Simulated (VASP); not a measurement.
# Which face does Re expose?, part 2 of 5

How do surface energy, work function and relaxation of Re depend on the face?

VASP 6.6.1; PBE; plane waves and PAW (Re).

So far. Step 3 (The bulk reference, job self-consistent run, k-mesh …): The run ends at a pressure of -1.63 GPa.

## Step 4: Relaxing the slab, 8 atoms, face Re(0001)

System of this step: Re(0001). The cell holds 8 atoms: 8 Re. Cell: a = 2.774 Å, b = 2.774 Å, c = 30.683 Å, α = 90.0°, β = 90.0°, γ = 60.0°. It derives from Re. 8 layers of hcp Re, cut at this functional's lattice. Vacuum lies along c.

All atoms relax at the fixed cell.

Input file INCAR:

```
SYSTEM = Re
PREC = Normal
ENCUT = 320
EDIFF = 1E-05
NELM = 120
ISMEAR = 1
SIGMA = 0.15
LREAL = .FALSE.
ALGO = Fast
GGA = PE
NBANDS = 36
LASPH = .TRUE.
LORBIT = 11
LWAVE = .FALSE.
LCHARG = .FALSE.
KPAR = 4
IBRION = 2
NSW = 40
ISIF = 2
EDIFFG = -0.03
POTIM = 0.4
MAXMIX = 40
```

Input file POSCAR:

```
Re
1.0
    2.7739590733      0.0000000000      0.0000000000
    1.3869795366      2.4023190265      0.0000000000
    0.0000000000      0.0000000000     30.6833152774
Re
8
Direct
    0.6666666700      0.6666666700      0.2444325200
    0.0000000000      0.0000000000      0.3174518000
    0.6666666700      0.6666666700      0.3904710800
    0.0000000000      0.0000000000      0.4634903600
    0.6666666700      0.6666666700      0.5365096400
    0.0000000000      0.0000000000      0.6095289200
    0.6666666700      0.6666666700      0.6825482000
    0.0000000000      0.0000000000      0.7555674800
```

Input file KPOINTS:

```
Automatic mesh
0
Gamma
12 12 1
0 0 0
```

The projector-augmented-wave data sets are Re (PBE family, release 64).

The run is started by

```bash
$ mpirun -np 4 vasp_std
```

What it wrote:

```text
[banner, memory and clock lines left out]
running    4 mpi-ranks, on    1 nodes
 distrk:  each k-point on    1 cores,    4 groups
 distr:  one band on    1 cores,    1 groups

 POSCAR found type information on POSCAR Re
 POSCAR found :  1 types and       8 ions
 LDA part: xc-table for (Slater+PW92), standard interpolation
 POSCAR, INCAR and KPOINTS ok, starting setup
 FFT: planning ... GRIDC
 FFT: planning ... GRID_SOFT
 FFT: planning ... GRID
 WAVECAR not read
 entering main loop
       N       E                     dE             d eps       ncg     rms          rms(c)
DAV:   1     0.567997191439E+03    0.56800E+03   -0.15785E+04  2188   0.140E+03
DAV:   2     0.147604983578E+02   -0.55324E+03   -0.50779E+03  2364   0.149E+03
DAV:   3    -0.834495335638E+02   -0.98210E+02   -0.92696E+02  2592   0.543E+02
DAV:   4    -0.982300602253E+02   -0.14781E+02   -0.13516E+02  2368   0.187E+02
DAV:   5    -0.102102878112E+03   -0.38728E+01   -0.36566E+01  2660   0.560E+01    0.798E+01
RMM:   6    -0.107780345126E+03   -0.56775E+01   -0.11306E+01  1582   0.634E+01    0.333E+01
RMM:   7    -0.331258993454E+03   -0.22348E+03   -0.32427E+02  2479   0.384E+02    0.287E+02
RMM:   8    -0.341979171555E+03   -0.10720E+02   -0.25945E+02  2436   0.135E+02    0.179E+02
RMM:   9    -0.140547497237E+03    0.20143E+03   -0.48210E+01  1813   0.163E+02    0.282E+01
RMM:  10    -0.971231017714E+02    0.43424E+02   -0.31014E+01  1851   0.565E+01    0.113E+01
RMM:  11    -0.969297850554E+02    0.19332E+00   -0.16008E+01  2056   0.214E+01    0.854E+00
RMM:  12    -0.968738286859E+02    0.55956E-01   -0.42278E+00  2217   0.129E+01    0.646E+00
RMM:  13    -0.966482946169E+02    0.22553E+00   -0.30204E+00  2398   0.720E+00    0.499E+00
RMM:  14    -0.964353294779E+02    0.21297E+00   -0.21809E+00  2402   0.553E+00    0.365E+00
RMM:  15    -0.965472214370E+02   -0.11189E+00   -0.13285E+00  2461   0.376E+00    0.393E+00
RMM:  16    -0.966457286878E+02   -0.98507E-01   -0.11669E+00  2422   0.330E+00    0.419E+00
RMM:  17    -0.967500152510E+02   -0.10429E+00   -0.77791E-01  2460   0.238E+00    0.455E+00
RMM:  18    -0.967485264971E+02    0.14888E-02   -0.40682E-01  2229   0.256E+00    0.497E+00
RMM:  19    -0.967814957140E+02   -0.32969E-01   -0.34987E-01  2309   0.150E+00    0.496E+00
RMM:  20    -0.968240638006E+02   -0.42568E-01   -0.29754E-01  2168   0.170E+00    0.473E+00
RMM:  21    -0.968227082958E+02    0.13555E-02   -0.18201E-01  2228   0.118E+00    0.491E+00
RMM:  22    -0.968380188105E+02   -0.15311E-01   -0.16975E-01  2237   0.872E-01    0.527E+00
RMM:  23    -0.968545636497E+02   -0.16545E-01   -0.13150E-01  2242   0.647E-01    0.541E+00
RMM:  24    -0.968660246627E+02   -0.11461E-01   -0.11547E-01  2172   0.496E-01    0.545E+00
RMM:  25    -0.968790327460E+02   -0.13008E-01   -0.97411E-02  2012   0.525E-01    0.532E+00
RMM:  26    -0.968875293926E+02   -0.84966E-02   -0.85759E-02  1968   0.440E-01    0.537E+00
RMM:  27    -0.968957604161E+02   -0.82310E-02   -0.73358E-02  1854   0.441E-01    0.531E+00
RMM:  28    -0.969034231233E+02   -0.76627E-02   -0.66333E-02  1822   0.389E-01    0.529E+00
RMM:  29    -0.969102839321E+02   -0.68608E-02   -0.57556E-02  1808   0.375E-01    0.522E+00
RMM:  30    -0.969167486208E+02   -0.64647E-02   -0.52652E-02  2180   0.395E-01    0.489E+00
[...]
RMM:  81    -0.969281153862E+02   -0.27056E-04   -0.27699E-04   962   0.138E-01    0.232E-02
RMM:  82    -0.969281389040E+02   -0.23518E-04   -0.24336E-04   940   0.139E-01    0.320E-02
RMM:  83    -0.969281614822E+02   -0.22578E-04   -0.22981E-04   987   0.150E-01    0.237E-02
RMM:  84    -0.969281816715E+02   -0.20189E-04   -0.20364E-04   949   0.136E-01    0.329E-02
RMM:  85    -0.969282003375E+02   -0.18666E-04   -0.19058E-04   957   0.139E-01    0.283E-02
RMM:  86    -0.969282178530E+02   -0.17516E-04   -0.16935E-04   942   0.137E-01    0.364E-02
RMM:  87    -0.969282336738E+02   -0.15821E-04   -0.15603E-04   940   0.144E-01    0.268E-02
RMM:  88    -0.969282478925E+02   -0.14219E-04   -0.14057E-04   941   0.148E-01    0.371E-02
RMM:  89    -0.969282611212E+02   -0.13229E-04   -0.13089E-04   943   0.151E-01    0.283E-02
RMM:  90    -0.969282727830E+02   -0.11662E-04   -0.11684E-04   939   0.151E-01    0.351E-02
RMM:  91    -0.969282840444E+02   -0.11261E-04   -0.11146E-04   952   0.154E-01    0.271E-02
RMM:  92    -0.969282937725E+02   -0.97281E-05   -0.96645E-05   921   0.146E-01
   1 F= -.96928294E+02 E0= -.96926691E+02  d E =-.969283E+02
 curvature:   0.00 expect dE= 0.000E+00 dE for cont linesearch  0.000E+00
 trial: gam= 0.00000 g(F)=  0.228E+00 g(S)=  0.000E+00 ort = 0.000E+00 (trialstep = 0.100E+01)
 search vector abs. value=  0.228E+00
 bond charge predicted
       N       E                     dE             d eps       ncg     rms          rms(c)
DAV:   1    -0.969734611935E+02   -0.45177E-01   -0.32202E+01  2112   0.329E+01    0.119E+00
RMM:   2    -0.970562288191E+02   -0.82768E-01   -0.54348E-01  1475   0.202E+01    0.506E+00
RMM:   3    -0.970794490378E+02   -0.23220E-01   -0.11018E+00  1903   0.776E+00    0.408E+00
RMM:   4    -0.970934743544E+02   -0.14025E-01   -0.20240E-01  2008   0.274E+00    0.350E+00
RMM:   5    -0.970952638499E+02   -0.17895E-02   -0.61831E-02  2156   0.118E+00    0.301E+00
RMM:   6    -0.971009814711E+02   -0.57176E-02   -0.42591E-02  2020   0.116E+00    0.332E+00
RMM:   7    -0.971030508528E+02   -0.20694E-02   -0.22392E-02  2306   0.458E-01    0.330E+00
RMM:   8    -0.971048262786E+02   -0.17754E-02   -0.11843E-02  2321   0.268E-01    0.339E+00
RMM:   9    -0.971048070502E+02    0.19228E-04   -0.78224E-03  2066   0.212E-01    0.328E+00
RMM:  10    -0.970972473102E+02    0.75597E-02   -0.20083E-02  2355   0.123E+00    0.242E+00
RMM:  11    -0.970963285373E+02    0.91877E-03   -0.18385E-02  2305   0.757E-01    0.233E+00
RMM:  12    -0.970965833146E+02   -0.25478E-03   -0.52686E-03  2047   0.489E-01    0.260E+00
RMM:  13    -0.970967307981E+02   -0.14748E-03   -0.49936E-03  2067   0.383E-01    0.268E+00
RMM:  14    -0.970963976206E+02    0.33318E-03   -0.34664E-03  2063   0.245E-01    0.281E+00
RMM:  15    -0.970972738056E+02   -0.87618E-03   -0.37572E-03  2129   0.358E-01    0.277E+00
RMM:  16    -0.970988425892E+02   -0.15688E-02   -0.63634E-03  2215   0.441E-01    0.273E+00
RMM:  17    -0.970970480859E+02    0.17945E-02   -0.23627E-03  1975   0.339E-01    0.247E+00
RMM:  18    -0.970964091729E+02    0.63891E-03   -0.24731E-03  2045   0.382E-01    0.194E+00
RMM:  19    -0.970953459677E+02    0.10632E-02   -0.31942E-03  2141   0.462E-01    0.170E+00
RMM:  20    -0.970951998094E+02    0.14616E-03   -0.32011E-03  2137   0.353E-01    0.146E+00
RMM:  21    -0.970951326031E+02    0.67206E-04   -0.10258E-03  1625   0.181E-01    0.139E+00
RMM:  22    -0.970950592862E+02    0.73317E-04   -0.14687E-03  2014   0.234E-01    0.147E+00
RMM:  23    -0.970951668274E+02   -0.10754E-03   -0.63442E-04  1280   0.124E-01    0.148E+00
RMM:  24    -0.970952579987E+02   -0.91171E-04   -0.67128E-04  1664   0.161E-01    0.152E+00
RMM:  25    -0.970956616042E+02   -0.40361E-03   -0.15986E-03  2385   0.288E-01    0.151E+00
RMM:  26    -0.970954862885E+02    0.17532E-03   -0.60550E-04  1784   0.219E-01    0.147E+00
RMM:  27    -0.970955035773E+02   -0.17289E-04   -0.98677E-04  1942   0.238E-01    0.125E+00
RMM:  28    -0.970956070918E+02   -0.10351E-03   -0.78347E-04  1905   0.179E-01    0.120E+00
RMM:  29    -0.970957481566E+02   -0.14106E-03   -0.41075E-04  1207   0.106E-01    0.115E+00
RMM:  30    -0.970966703952E+02   -0.92224E-03   -0.18473E-03  2367   0.288E-01    0.147E+00
[...]
RMM:  38    -0.970967893390E+02    0.24141E-03   -0.19882E-04  1075   0.145E-01    0.713E-01
RMM:  39    -0.970965646580E+02    0.22468E-03   -0.21998E-04  1130   0.175E-01    0.638E-01
RMM:  40    -0.970985343977E+02   -0.19697E-02   -0.11419E-03  1668   0.484E-01    0.597E-01
RMM:  41    -0.970970992391E+02    0.14352E-02   -0.81026E-04  2136   0.592E-01    0.673E-01
RMM:  42    -0.970964069357E+02    0.69230E-03   -0.73397E-04  1860   0.274E-01    0.705E-01
RMM:  43    -0.970959252157E+02    0.48172E-03   -0.87868E-04  2191   0.236E-01    0.579E-01
RMM:  44    -0.970957162192E+02    0.20900E-03   -0.56615E-04  1710   0.170E-01    0.557E-01
RMM:  45    -0.970955982346E+02    0.11798E-03   -0.14315E-03  2325   0.251E-01    0.370E-01
RMM:  46    -0.970956534187E+02   -0.55184E-04   -0.33834E-04  1518   0.824E-02    0.306E-01
RMM:  47    -0.970956753841E+02   -0.21965E-04   -0.16345E-04  1100   0.106E-01    0.208E-01
RMM:  48    -0.970956995150E+02   -0.24131E-04   -0.10023E-04   958   0.137E-01    0.142E-01
RMM:  49    -0.970957093416E+02   -0.98266E-05   -0.87419E-05   943   0.175E-01
   2 F= -.97095709E+02 E0= -.97091744E+02  d E =-.167416E+00
[... from here on, the cycles between the ionic steps are left out ...]
   3 F= -.97125707E+02 E0= -.97122648E+02  d E =-.197413E+00
   4 F= -.97141111E+02 E0= -.97140429E+02  d E =-.154039E-01
   5 F= -.97143347E+02 E0= -.97143683E+02  d E =-.176405E-01
   6 F= -.97143292E+02 E0= -.97143553E+02  d E =-.175851E-01
   7 F= -.97143634E+02 E0= -.97143745E+02  d E =-.342213E-03
   8 F= -.97143576E+02 E0= -.97143708E+02  d E =-.283969E-03
   9 F= -.97143626E+02 E0= -.97143742E+02  d E =-.333611E-03
  10 F= -.97143828E+02 E0= -.97144103E+02  d E =-.202466E-03
 trial-energy change:   -0.000202  1 .order   -0.000223   -0.000389   -0.000057
 step:   1.4101(harm=  1.4101)  dis= 0.00285  next Energy=   -97.143853 (dE=-0.228E-03)
 bond charge predicted
       N       E                     dE             d eps       ncg     rms          rms(c)
DAV:   1    -0.971438463167E+02   -0.10478E-04   -0.23701E-03  2176   0.305E-01    0.138E-01
RMM:   2    -0.971438522339E+02   -0.59172E-05   -0.11537E-05   815   0.164E-01
  11 F= -.97143852E+02 E0= -.97144162E+02  d E =-.226619E-03
 curvature:  -0.75 expect dE=-0.431E-04 dE for cont linesearch -0.287E-05
 trial: gam= 0.14428 g(F)=  0.575E-04 g(S)=  0.000E+00 ort = 0.362E-04 (trialstep = 0.125E+01)
 search vector abs. value=  0.751E-04
 reached required accuracy - stopping structural energy minimisation
```

Elapsed: 4.3 min, on 4 MPI ranks of AMD EPYC 7R43, shared host; peak memory 0.61 GiB; 17 min of CPU time.

Parts of OUTCAR (step 4):

```text
  LATTYP: Found a hexagonal cell.
 ALAT       =     2.7739590732
 C/A-ratio  =    11.0611997031

 Subroutine GETGRP returns: Found 12 space group operations
 (whereof  6 operations were pure point group operations)

The static configuration has the point symmetry C_3v.
 The point group associated with its full space group is D_3d.

 Found     19 irreducible k-points:

   k-points           NKPTS =     19   k-points in BZ     NKDIM =     19   number of bands    NBANDS=     36

   dimension x,y,z NGX =    12 NGY =   12 NGZ =  140
   dimension x,y,z NGXF=    24 NGYF=   24 NGZF=  280

   ENCUT  =  320.0 eV  23.52 Ry    4.85 a.u.   4.05  4.05 44.75*2*pi/ulx,y,z

   NELECT =      56.0000    total number of electrons

 E-fermi :   2.4688

 k-point     1 :       0.0000    0.0000    0.0000
  band No.  band energies     occupation
    ...
     27       1.5169      2.00000
     28       1.5169      2.00000
     29       1.6734      2.00000
     30       1.6734      2.00000
     31       2.0015      2.00010
     32       2.9936     -0.00001
     33       3.0384     -0.00000
     34       3.0400     -0.00000
     35       3.2961     -0.00000
     36       3.4854     -0.00000

 k-point     2 :       0.0833   -0.0000    0.0000
  band No.  band energies     occupation
    ...
     28       1.5648      2.00000
     29       1.7052      2.00000
     30       1.8822      2.00000
     31       1.9974      2.00008
     32       2.4941      0.71900
     33       2.5546      0.18580
     34       2.9038     -0.00032
     35       2.9911     -0.00001
     36       3.3924     -0.00000

  Total       -3.6195342     -3.6195342     -1.6097734      0.0000000      0.0000000      0.0000000
  in kB      -28.3615689    -28.3615688    -12.6136948      0.0000000      0.0000000      0.0000000
  external PRESSURE =     -23.1122775 kB  Pullay stress =       0.0000000 kB

  energy-cutoff  :      320.00
  volume of cell :      204.47
      direct lattice vectors                 reciprocal lattice vectors
     2.773959073  0.000000000  0.000000000     0.360495585 -0.208132223  0.000000000
     1.386979537  2.402319026  0.000000000     0.000000000  0.416264447  0.000000000
     0.000000000  0.000000000 30.683315277     0.000000000  0.000000000  0.032591002

 POSITION                                       TOTAL-FORCE (eV/Angst)
 -----------------------------------------------------------------------------------
      2.77396      1.60155      7.57439         0.000000      0.000000      0.007292
      0.00000      0.00000      9.66891        -0.000000     -0.000000      0.024775
      2.77396      1.60155     12.00830        -0.000000      0.000000     -0.003491
      0.00000      0.00000     14.17389        -0.000000      0.000000      0.008091
      2.77396      1.60155     16.50942         0.000000      0.000000     -0.008091
      0.00000      0.00000     18.67501         0.000000     -0.000000      0.003491
      2.77396      1.60155     21.01441         0.000000      0.000000     -0.024775
      0.00000      0.00000     23.10892        -0.000000     -0.000000     -0.007292
 -----------------------------------------------------------------------------------
    total drift:                               -0.000002     -0.000001     -0.000000

  FREE ENERGIE OF THE ION-ELECTRON SYSTEM (eV)
  ---------------------------------------------------
  free  energy   TOTEN  =       -97.1438522339 eV

  energy  without entropy=      -97.1447800536  energy(sigma->0) =      -97.14416151

 total charge
# of ion       s       p       d       tot
------------------------------------------
    1        0.631   0.522   4.829   5.982
    2        0.623   0.677   4.854   6.154
    3        0.619   0.660   4.821   6.099
    4        0.619   0.651   4.836   6.107
    5        0.619   0.651   4.836   6.107
    6        0.619   0.660   4.821   6.099
    7        0.623   0.677   4.854   6.154
    8        0.631   0.522   4.829   5.982
--------------------------------------------------
tot          4.985   5.019  38.680  48.684

[... 1 part as in an earlier step ...]

[... 7 further parts left out ...]
```

CONTCAR:

```
Re
   1.00000000000000
     2.7739590732999999    0.0000000000000000    0.0000000000000000
     1.3869795366000000    2.4023190264999998    0.0000000000000000
     0.0000000000000000    0.0000000000000000   30.6833152773999984
  Re
     8
Direct
     0.6666666699999979    0.6666666699999979    0.2468569876632537
     0.0000000000000000    0.0000000000000000    0.3151193942156027
     0.6666666699999979    0.6666666699999979    0.3913626304504874
     0.0000000000000000    0.0000000000000000    0.4619414209071722
     0.6666666699999979    0.6666666699999979    0.5380585790928276
     0.0000000000000000    0.0000000000000000    0.6086373695495129
     0.6666666699999979    0.6666666699999979    0.6848806057843972
     0.0000000000000000    0.0000000000000000    0.7531430123367462
```

The run keeps the 12 symmetry operations of its start, so it cannot find a distortion of lower symmetry.

Step by step:

```csv
step,energy less that of the first step (eV),largest force (eV/Å)
1,0.0000,1.2705
2,-0.1674,0.4800
3,-0.1974,0.4620
4,-0.2128,0.1722
5,-0.2151,0.0531
6,-0.2150,0.0712
7,-0.2153,0.0535
8,-0.2153,0.0430
9,-0.2153,0.0502
10,-0.2155,0.0321
11,-0.2156,0.0248
```

The atoms that moved most (Å):

```csv
atom,dx,dy,dz,length
Re1,0.000,0.000,0.074,0.074
Re8,0.000,0.000,-0.074,0.074
Re2,0.000,0.000,-0.072,0.072
Re7,0.000,0.000,0.072,0.072
Re5,0.000,0.000,0.048,0.048
Re4,0.000,0.000,-0.048,0.048
Re6,0.000,0.000,-0.027,0.027
Re3,0.000,0.000,0.027,0.027
```

Final coordinates:

```xyz
8
Lattice="2.7740 0.0000 0.0000 1.3870 2.4023 0.0000 0.0000 0.0000 30.6833" Properties=species:S:1:pos:R:3
Re    2.7740    1.6015    7.5744
Re    0.0000    0.0000    9.6689
Re    2.7740    1.6015   12.0083
Re    0.0000    0.0000   14.1739
Re    2.7740    1.6015   16.5094
Re    0.0000    0.0000   18.6750
Re    2.7740    1.6015   21.0144
Re    0.0000    0.0000   23.1089
```

This step gave:

```
electronic cycles       : 223
electrons               : 56
free energy (TOTEN)     : -97.1439 eV
energy at zero smearing : -97.1442 eV
Fermi energy            : 2.469 eV
```

The run ended after 11 ionic steps, 0.216 eV below its first step, once the forces on the free atoms met EDIFFG = -0.03.

[end of part 2 of 5]

[Lines on the potential files, build, host, timing and source positions are cut from VASP's logs without a mark.]

[Logs are printed without paths, hosts, clocks, repeated set-up lines and the standing remarks that a program may print on its own settings, such as how far it seeks lower states.]

[Hosts, paths, dates, database ids (printed as entryN), source tags and the programs' standing remarks are cut or masked in the printed files.]

[Runs that stopped without an error message from VASP are left out.]

[In band tables of VASP the shares of atoms and orbitals are scaled to a sum of 1 inside the atoms' spheres.]
